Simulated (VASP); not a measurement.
Calculation: LDA (Ceperley-Alder, Perdew-Zunger), VASP's LDA PAW potentials (set 64) (plane waves; VASP). Each cell was relaxed at this level, without spin-orbit coupling.

Q: Which of these comes out without a gap?
A. ZnS, F-43m (216)
B. MgSe, Fm-3m (225)
C. LiBr, Fm-3m (225)
D. Au, Fm-3m (225)

A: D, Au, Fm-3m (225). The others have gaps of 2.15 eV (ZnS, F-43m (216)), 1.71 eV (MgSe, Fm-3m (225)), 5.17 eV (LiBr, Fm-3m (225)).
